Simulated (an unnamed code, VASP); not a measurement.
## Te2W in two plane-wave programs

Aim: how closely do two programs agree when they are given the same cell, functional and k mesh? The cell is taken from a series of runs on this material, whose earlier steps may have relaxed, scaled, displaced or heated it; both programs get it as it stands.

Method: plane waves, with VASP 6.6.1 beside it; LDA, in the unnamed code.

## Step 1: The structure

The cell holds 3 atoms: 1 W and 2 Te. Cell: a = 3.585 Å, b = 3.458 Å, c = 30.424 Å, α = 90.0°, β = 90.0°, γ = 121.2°. Vacuum lies along c.

## Step 2: VASP: zone-centre phonons, LDA

Second derivatives magnify differences that forces hide, and they need a tight electronic threshold.

Lines of VASP's logs that name or quote its potential files are left out.

File INCAR:

```
SYSTEM = Te2W
PREC = Accurate
ENCUT = 600
EDIFF = 1E-08
NELM = 120
ISMEAR = 1
SIGMA = 0.2
LREAL = .FALSE.
ALGO = Normal
GGA = PW92
NBANDS = 15
LASPH = .TRUE.
LORBIT = 11
LWAVE = .FALSE.
LCHARG = .FALSE.
ISIF = 2
IBRION = 8
GGA_COMPAT = .FALSE.
NELMDL = -8
KPAR = 2
```

File POSCAR:

```
Te2W
1.0
    3.5851051493      0.0000000000      0.0000000000
   -1.7925525746      2.9569448899      0.0000000000
    0.0000000000      0.0000000000     30.4240000000
W Te
1 2
Direct
    0.0000000000      0.0000000000      0.3286878780
    0.3388357574      0.6776715148      0.3882832025
    0.6611642426      0.3223284852      0.2690925535
```

File KPOINTS:

```
Automatic mesh
0
Gamma
15 15 1
0 0 0
```

The projector-augmented-wave data sets are W and Te (LDA family, release 64).

The run is started by

```console
mpirun -np 2 vasp_std
```

Numbers of over 12 decimals in the logs are rounded to 6 here.

The log of the run:

```text
[banner, memory and clock lines left out]
running    2 mpi-ranks, on    1 nodes
 distrk:  each k-point on    1 cores,    2 groups
 distr:  one band on    1 cores,    1 groups

 POSCAR found type information on POSCAR W Te
 POSCAR found :  2 types and       3 ions
|                                                                             |
|               ----> ADVICE to this user running VASP <----                  |
|                                                                             |
|     You enforced a specific xc type in the INCAR file but a different       |
|     [... a line on the potential file left out ...]
|     I HOPE YOU KNOW WHAT YOU ARE DOING!                                     |
|                                                                             |

 LDA part: xc-table for (Slater(with rela. corr.)+PW92), standard interpolation
 POSCAR, INCAR and KPOINTS ok, starting setup
 FFT: planning ... GRIDC
 FFT: planning ... GRID_SOFT
 FFT: planning ... GRID
 WAVECAR not read
 entering main loop
       N       E                     dE             d eps       ncg     rms          rms(c)
DAV:   1     0.124414797816E+03    0.12441E+03   -0.56178E+03  1920   0.914E+02
DAV:   2    -0.697895830360E+01   -0.13139E+03   -0.12294E+03  3321   0.143E+02
DAV:   3    -0.215865982217E+02   -0.14608E+02   -0.14383E+02  2683   0.581E+01
DAV:   4    -0.220304423505E+02   -0.44384E+00   -0.44187E+00  2523   0.133E+01
DAV:   5    -0.220441991080E+02   -0.13757E-01   -0.13756E-01  3095   0.227E+00
DAV:   6    -0.220443594494E+02   -0.16034E-03   -0.16034E-03  2645   0.212E-01
DAV:   7    -0.220443657710E+02   -0.63215E-05   -0.63214E-05  3134   0.369E-02
DAV:   8    -0.220443658875E+02   -0.11655E-06   -0.11651E-06  2661   0.378E-03    0.193E+01
DAV:   9    -0.215252048757E+02    0.51916E+00   -0.15704E+00  2425   0.707E+00    0.885E+00
DAV:  10    -0.214714235635E+02    0.53781E-01   -0.15612E+00  2431   0.732E+00    0.389E+00
DAV:  11    -0.213114690911E+02    0.15995E+00   -0.34057E-01  2326   0.399E+00    0.913E-01
DAV:  12    -0.213109461080E+02    0.52298E-03   -0.64570E-02  2508   0.145E+00    0.418E-01
DAV:  13    -0.213094697672E+02    0.14763E-02   -0.57425E-03  2480   0.518E-01    0.160E-01
DAV:  14    -0.213096246600E+02   -0.15489E-03   -0.56559E-04  2494   0.160E-01    0.158E-01
[...]
DAV:  25    -0.213105876561E+02   -0.11083E-05   -0.54242E-08  2438   0.110E-03    0.126E-03
DAV:  26    -0.213105886333E+02   -0.97717E-06   -0.90629E-09  1901   0.393E-04    0.662E-04
DAV:  27    -0.213105890329E+02   -0.39959E-06   -0.23506E-09  1951   0.218E-04    0.337E-04
DAV:  28    -0.213105892045E+02   -0.17168E-06   -0.28180E-09  1794   0.359E-04    0.130E-04
DAV:  29    -0.213105892700E+02   -0.65479E-07   -0.42633E-10  1877   0.196E-04    0.135E-04
DAV:  30    -0.213105893085E+02   -0.38504E-07    0.50050E-10  1688   0.806E-05    0.137E-04
DAV:  31    -0.213105893192E+02   -0.10698E-07    0.85532E-10  1688   0.476E-05    0.423E-05
DAV:  32    -0.213105893260E+02   -0.67506E-08    0.90105E-10  1611   0.342E-05
   1 F= -.21310589E+02 E0= -.21311039E+02  d E =0.135039E-02
 Linear response reoptimize wavefunctions to high precision
DAV:   1    -0.213105893291E+02   -0.30914E-08    0.94741E-10  1835   0.180E-05
DAV:   2    -0.213105893291E+02   -0.24556E-10    0.96950E-10  1632   0.811E-06
 Linear response DOF=           6
 Linear response progress:
  Degree of freedom:   1/  6
       N       E                     dE             d eps       ncg     rms          rms(c)
RMM:   1    -0.118966884272E+00   -0.11897E+00   -0.96751E-02  3181   0.172E+00
RMM:   2    -0.117016089876E+00    0.19508E-02   -0.25528E-03  2952   0.261E-01    0.105E-01
RMM:   3    -0.116823755326E+00    0.19233E-03   -0.14769E-04  3097   0.661E-02    0.590E-02
RMM:   4    -0.116851030985E+00   -0.27276E-04   -0.15007E-04  3048   0.700E-02    0.794E-03
RMM:   5    -0.116867733501E+00   -0.16703E-04   -0.27626E-06  3355   0.109E-02    0.309E-03
RMM:   6    -0.116871758677E+00   -0.40252E-05   -0.29875E-07  3348   0.282E-03    0.130E-03
RMM:   7    -0.116872395892E+00   -0.63721E-06   -0.35989E-08  3363   0.114E-03    0.360E-04
RMM:   8    -0.116872003797E+00    0.39209E-06   -0.28767E-09  3493   0.357E-04    0.149E-04
RMM:   9    -0.116871816570E+00    0.18723E-06    0.49330E-09  3521   0.111E-04    0.584E-05
RMM:  10    -0.116871740486E+00    0.76085E-07    0.11956E-08  3510   0.424E-05    0.107E-05
RMM:  11    -0.116871753797E+00   -0.13311E-07    0.48645E-09  3613   0.116E-05    0.529E-06
RMM:  12    -0.116871770702E+00   -0.16905E-07    0.16702E-09  3368   0.595E-06    0.304E-06
RMM:  13    -0.116871773013E+00   -0.23108E-08    0.13460E-09  3000   0.339E-06    0.595E-07
 first order change of Fermi-energy   0.20190E-02
 force on displaced ion       1 direction 1 :  -7.761   0.000   0.000
 Linear response progress:
  Degree of freedom:   2/  6
       N       E                     dE             d eps       ncg     rms          rms(c)
RMM:   1    -0.119503214933E+00   -0.11950E+00   -0.97594E-02  3172   0.173E+00
RMM:   2    -0.117497768771E+00    0.20054E-02   -0.25463E-03  2936   0.257E-01    0.105E-01
RMM:   3    -0.117224404061E+00    0.27336E-03   -0.17166E-04  3092   0.705E-02    0.598E-02
RMM:   4    -0.117188139470E+00    0.36265E-04   -0.18508E-04  3045   0.773E-02    0.830E-03
[...]
first order change of Fermi-energy   0.15851E-02
 force on displaced ion       1 direction 2 :  -0.000  -9.187  -0.655
 Linear response progress:
  Degree of freedom:   3/  6
       N       E                     dE             d eps       ncg     rms          rms(c)
RMM:   1    -0.162319306344E+00   -0.16232E+00   -0.13514E-01  3502   0.188E+00
RMM:   2    -0.153310340486E+00    0.90090E-02   -0.48038E-03  2966   0.389E-01    0.175E-01
RMM:   3    -0.152860283273E+00    0.45006E-03   -0.47663E-04  3253   0.113E-01    0.976E-02
RMM:   4    -0.152894457840E+00   -0.34175E-04   -0.21732E-04  3147   0.806E-02    0.314E-02
RMM:   5    -0.152982488737E+00   -0.88031E-04   -0.28974E-05  3200   0.282E-02    0.120E-02
RMM:   6    -0.153037526331E+00   -0.55038E-04   -0.19414E-06  3350   0.872E-03    0.342E-03
RMM:   7    -0.153034822371E+00    0.27040E-05   -0.26755E-07  3330   0.285E-03    0.114E-03
RMM:   8    -0.153033878250E+00    0.94412E-06   -0.26048E-09  3427   0.884E-04    0.671E-04
RMM:   9    -0.153032538213E+00    0.13400E-05   -0.26954E-08  3378   0.523E-04    0.113E-04
RMM:  10    -0.153032329913E+00    0.20830E-06   -0.32067E-09  3503   0.192E-04    0.505E-05
RMM:  11    -0.153032412437E+00   -0.82524E-07    0.10935E-08  3517   0.937E-05    0.336E-05
RMM:  12    -0.153032428487E+00   -0.16050E-07    0.31274E-08  3646   0.134E-04    0.196E-05
RMM:  13    -0.153032400715E+00    0.27771E-07    0.46627E-08  3640   0.661E-05    0.113E-05
RMM:  14    -0.153032413983E+00   -0.13268E-07    0.86635E-09  3794   0.949E-05    0.719E-06
RMM:  15    -0.153032411331E+00    0.26528E-08    0.25893E-08  3577   0.226E-05    0.226E-06
 first order change of Fermi-energy   0.20365E-02
 force on displaced ion       1 direction 3 :  -0.000  -0.655 -18.598
 Linear response progress:
  Degree of freedom:   4/  6
       N       E                     dE             d eps       ncg     rms          rms(c)
RMM:   1    -0.392952810667E-01   -0.39295E-01    0.22113E-02  8102   0.106E+00
RMM:   2    -0.389340770969E-01    0.36120E-03   -0.15418E-03  5606   0.261E-01    0.734E-02
RMM:   3    -0.389385138096E-01   -0.44367E-05   -0.99594E-05  5636   0.605E-02    0.426E-02
RMM:   4    -0.389471590717E-01   -0.86453E-05   -0.19380E-05  5768   0.244E-02    0.139E-02
RMM:   5    -0.389482706680E-01   -0.11116E-05   -0.15766E-06  6066   0.713E-03    0.271E-03
RMM:   6    -0.389379732636E-01    0.10297E-04   -0.42403E-07  5843   0.351E-03    0.741E-04
RMM:   7    -0.389375045800E-01    0.46868E-06   -0.14493E-08  6158   0.737E-04    0.609E-04
RMM:   8    -0.389372432435E-01    0.26134E-06   -0.57704E-09  6178   0.245E-04    0.209E-04
RMM:   9    -0.389370961539E-01    0.14709E-06   -0.34956E-09  6355   0.774E-05    0.362E-05
RMM:  10    -0.389370519453E-01    0.44209E-07   -0.10673E-08  6336   0.245E-05    0.120E-05
RMM:  11    -0.389370319902E-01    0.19955E-07   -0.11202E-08  6311   0.106E-05    0.228E-06
RMM:  12    -0.389370292786E-01    0.27116E-08   -0.65338E-09  5758   0.483E-06    0.112E-06
 first order change of Fermi-energy  -0.10131E-02
 force on displaced ion       2 direction 1 :  -5.181   0.005   0.002
 Linear response progress:
  Degree of freedom:   5/  6
       N       E                     dE             d eps       ncg     rms          rms(c)
RMM:   1    -0.381828375364E-01   -0.38183E-01    0.17361E-02  4526   0.104E+00
RMM:   2    -0.376876941493E-01    0.49514E-03   -0.14542E-03  3168   0.253E-01    0.701E-02
RMM:   3    -0.376908479727E-01   -0.31538E-05   -0.86407E-05  3193   0.571E-02    0.409E-02
RMM:   4    -0.376934739801E-01   -0.26260E-05   -0.16303E-05  3282   0.227E-02    0.149E-02
RMM:   5    -0.376941116287E-01   -0.63765E-06   -0.49071E-06  3277   0.115E-02    0.630E-03
RMM:   6    -0.376902285238E-01    0.38831E-05   -0.14264E-06  3288   0.544E-03    0.173E-03
RMM:   7    -0.376843556756E-01    0.58728E-05   -0.14918E-07  3440   0.187E-03    0.515E-04
RMM:   8    -0.376838874204E-01    0.46826E-06   -0.71875E-09  3566   0.377E-04    0.418E-04
RMM:   9    -0.376837032915E-01    0.18413E-06   -0.54325E-09  3500   0.126E-04    0.510E-05
RMM:  10    -0.376836368635E-01    0.66428E-07   -0.47637E-09  3574   0.389E-05    0.164E-05
RMM:  11    -0.376836122008E-01    0.24663E-07    0.42807E-09  3520   0.161E-05    0.634E-06
RMM:  12    -0.376835960665E-01    0.16134E-07   -0.18111E-08  3459   0.124E-05    0.334E-06
RMM:  13    -0.376835984150E-01   -0.23484E-08   -0.64577E-09  3350   0.929E-06    0.164E-06
 first order change of Fermi-energy  -0.90205E-01
 force on displaced ion       2 direction 2 :  -0.000  -5.679  -0.327
 Linear response progress:
  Degree of freedom:   6/  6
       N       E                     dE             d eps       ncg     rms          rms(c)
RMM:   1    -0.894637204450E-01   -0.89464E-01    0.55010E-02  4581   0.118E+00
RMM:   2    -0.884991875675E-01    0.96453E-03   -0.28585E-03  3125   0.329E-01    0.199E-01
RMM:   3    -0.883211574791E-01    0.17803E-03   -0.75748E-04  3209   0.144E-01    0.175E-01
RMM:   4    -0.882689668531E-01    0.52191E-04   -0.23299E-04  3187   0.680E-02    0.903E-02
RMM:   5    -0.882461670486E-01    0.22800E-04   -0.66763E-05  3232   0.450E-02    0.175E-02
RMM:   6    -0.882427085662E-01    0.34585E-05   -0.32252E-06  3454   0.103E-02    0.834E-03
RMM:   7    -0.882388516230E-01    0.38569E-05   -0.15298E-06  3294   0.613E-03    0.278E-03
RMM:   8    -0.882398732963E-01   -0.10217E-05   -0.68119E-08  3443   0.133E-03    0.160E-03
RMM:   9    -0.882413949943E-01   -0.15217E-05   -0.31749E-08  3380   0.890E-04    0.634E-04
RMM:  10    -0.882429394386E-01   -0.15444E-05   -0.55851E-08  3387   0.385E-04    0.224E-04
RMM:  11    -0.882443010445E-01   -0.13616E-05   -0.19840E-07  3364   0.286E-04    0.783E-05
RMM:  12    -0.882456233138E-01   -0.13223E-05   -0.32384E-07  3440   0.301E-04    0.893E-05
RMM:  13    -0.882463471218E-01   -0.72381E-06   -0.40139E-07  3635   0.233E-04    0.395E-05
RMM:  14    -0.882464241488E-01   -0.77027E-07   -0.14477E-07  3642   0.110E-04    0.294E-05
RMM:  15    -0.882464432604E-01   -0.19112E-07   -0.19342E-07  3645   0.858E-05    0.137E-05
RMM:  16    -0.882464628447E-01   -0.19584E-07   -0.10119E-07  3679   0.449E-05    0.143E-05
RMM:  17    -0.882464881550E-01   -0.25310E-07   -0.14051E-08  3663   0.307E-05    0.821E-06
RMM:  18    -0.882464915718E-01   -0.34168E-08   -0.30995E-08  3381   0.148E-05    0.403E-06
 first order change of Fermi-energy  -0.23020E+00
 force on displaced ion       2 direction 3 :  -0.000  -0.323 -11.204
 Linear response finished
```

Parts of OUTCAR (step 2):

```text
ion  position               nearest neighbor table
   1  0.000  0.000  0.329-   3 2.70   2 2.70   3 2.72   2 2.72   3 2.72   2 2.72
   2  0.339  0.678  0.388-   1 2.70   1 2.72   1 2.72
   3  0.661  0.322  0.269-   1 2.70   1 2.72   1 2.72

  LATTYP: Found a base centered orthorhombic cell.
 ALAT       =     3.5851051493
 B/A-ratio  =     1.6495721976
 C/A-ratio  =     8.4862225048

 Subroutine GETGRP returns: Found  4 space group operations
 (whereof  2 operations were pure point group operations)

The static configuration has the point symmetry C_1h.
 The point group associated with its full space group is C_2h.

 Found     64 irreducible k-points:

   k-points           NKPTS =     64   k-points in BZ     NKDIM =     64   number of bands    NBANDS=     15

   dimension x,y,z NGX =    30 NGY =   28 NGZ =  250
   dimension x,y,z NGXF=    60 NGYF=   56 NGZF=  500

   ENCUT  =  600.0 eV  44.10 Ry    6.64 a.u.   7.16  6.91 60.76*2*pi/ulx,y,z

   NELECT =      18.0000    total number of electrons

 k-points in reciprocal lattice and weights: Automatic mesh
   0.00000000  0.00000000  0.00000000       0.004
   0.06666667 -0.00000000  0.00000000       0.018
   0.13333333  0.00000000  0.00000000       0.018
   0.20000000  0.00000000  0.00000000       0.018
   0.26666667  0.00000000  0.00000000       0.018
   0.33333333  0.00000000  0.00000000       0.018
   0.40000000  0.00000000  0.00000000       0.018
   0.46666667  0.00000000  0.00000000       0.018
   0.00000000  0.06666667  0.00000000       0.009
[...]
0.00000000  0.46666667  0.00000000       0.009
   0.06666667  0.46666667  0.00000000       0.009

 average (electrostatic) potential at core
       1 -48.0388       2 -97.1642       3 -97.1642

  Total       -2.7426143      0.0793412     -0.0820316      0.0000000     -0.0135506     -0.0000000
  in kB      -13.6242897      0.3941377     -0.4075025      0.0000000     -0.0673142     -0.0000000
  external PRESSURE =      -4.5458848 kB  Pullay stress =       0.0000000 kB

  energy-cutoff  :      600.00
  volume of cell :      322.52
      direct lattice vectors                 reciprocal lattice vectors
     3.585105149  0.000000000  0.000000000     0.278931847  0.169093446  0.000000000
    -1.792552575  2.956944890  0.000000000     0.000000000  0.338186891  0.000000000
     0.000000000  0.000000000 30.424000000     0.000000000  0.000000000  0.032868788

 POSITION                                       TOTAL-FORCE (eV/Angst)
 -----------------------------------------------------------------------------------
      0.00000      0.00000     10.00000         0.000000      0.000000      0.000000
      0.00000      2.00384     11.81313        -0.000000     -0.003713     -0.021204
      1.79255      0.95311      8.18687         0.000000      0.003713      0.021204
 -----------------------------------------------------------------------------------
    total drift:                                0.000000     -0.000000      0.000001

 Eigenvectors and eigenvalues of the dynamical matrix
 ----------------------------------------------------

   1 f  =    6.531566 THz    41.039039 2PiTHz  217.869590 cm-1    27.012374 meV
             X         Y         Z           dx          dy          dz
      0.000000  0.000000 10.000000    -0.000000   -0.052485   -0.760382
      0.000000  2.003837 11.813128     0.000000    0.031433    0.456667
      1.792553  0.953108  8.186872     0.000000    0.031433    0.456667

   2 f  =    5.011674 THz    31.489278 2PiTHz  167.171460 cm-1    20.726610 meV
             X         Y         Z           dx          dy          dz
      0.000000  0.000000 10.000000    -0.000000   -0.000000    0.000000
      0.000000  2.003837 11.813128     0.000000    0.036166    0.706181
      1.792553  0.953108  8.186872    -0.000000   -0.036166   -0.706181

   3 f  =    4.572156 THz    28.727704 2PiTHz  152.510714 cm-1    18.908910 meV
             X         Y         Z           dx          dy          dz
      0.000000  0.000000 10.000000     0.000000    0.760639   -0.052295
      0.000000  2.003837 11.813128    -0.000000   -0.456452    0.031592
      1.792553  0.953108  8.186872    -0.000000   -0.456452    0.031592

   4 f  =    4.212764 THz    26.469579 2PiTHz  140.522693 cm-1    17.422586 meV
             X         Y         Z           dx          dy          dz
      0.000000  0.000000 10.000000     0.762440   -0.000000    0.000000
      0.000000  2.003837 11.813128    -0.457540    0.000000   -0.000000
      1.792553  0.953108  8.186872    -0.457540    0.000000   -0.000000

   5 f  =    3.595628 THz    22.591997 2PiTHz  119.937240 cm-1    14.870316 meV
             X         Y         Z           dx          dy          dz
      0.000000  0.000000 10.000000    -0.000000    0.000000   -0.000000
      0.000000  2.003837 11.813128     0.000000    0.706181   -0.036166
      1.792553  0.953108  8.186872    -0.000000   -0.706181    0.036166

   6 f  =    3.523864 THz    22.141093 2PiTHz  117.543466 cm-1    14.573526 meV
             X         Y         Z           dx          dy          dz
      0.000000  0.000000 10.000000     0.000000    0.000000    0.000000
      0.000000  2.003837 11.813128    -0.707107    0.000000   -0.000000
      1.792553  0.953108  8.186872     0.707107   -0.000000    0.000000

   7 f/i=    0.000256 THz     0.001610 2PiTHz    0.008547 cm-1     0.001060 meV
             X         Y         Z           dx          dy          dz
      0.000000  0.000000 10.000000     0.647059    0.000000    0.000000
      0.000000  2.003837 11.813128     0.539127    0.000000    0.000000
      1.792553  0.953108  8.186872     0.539127    0.000000    0.000000

   8 f/i=    0.000479 THz     0.003008 2PiTHz    0.015968 cm-1     0.001980 meV
             X         Y         Z           dx          dy          dz
      0.000000  0.000000 10.000000    -0.000000    0.641744    0.082530
      0.000000  2.003837 11.813128    -0.000000    0.534739    0.068780
      1.792553  0.953108  8.186872    -0.000000    0.534739    0.068780

   9 f/i=    0.002403 THz     0.015098 2PiTHz    0.080151 cm-1     0.009937 meV
             X         Y         Z           dx          dy          dz
      0.000000  0.000000 10.000000    -0.000000   -0.082690    0.642086
      0.000000  2.003837 11.813128    -0.000000   -0.068683    0.534534
      1.792553  0.953108  8.186872    -0.000000   -0.068683    0.534534

 ELASTIC MODULI CONTR FROM IONIC RELAXATION (kBar)
 Direction    XX          YY          ZZ          XY          YZ          ZX
 --------------------------------------------------------------------------------
 XX        -148.2806    -81.7760   -226.3227     -0.0000     71.4966      0.0000
 YY         -81.7760   -132.5068   -209.8191     -0.0000    -84.3525     -0.0000
 ZZ        -226.3227   -209.8191   -428.1046     -0.0000    -11.2513     -0.0000
 XY          -0.0000     -0.0000     -0.0000    -25.8336     -0.0000     67.8698
 YZ          71.4966    -84.3525    -11.2513     -0.0000   -209.7680     -0.0000
 ZX           0.0000     -0.0000     -0.0000     67.8698     -0.0000   -178.3066
 --------------------------------------------------------------------------------
```

[end of part 1 of 2]

[Lines on the potential files, build, host, timing and source positions are cut from VASP's logs without a mark.]

[Logs are printed without paths, hosts, clocks, repeated set-up lines and the standing remarks that a program may print on its own settings, such as how far it seeks lower states.]

[Hosts, paths, dates, database ids (printed as entryN), source tags and the programs' standing remarks are cut or masked in the printed files.]

[VASP runs that did not converge can be left out without a line of their own.]
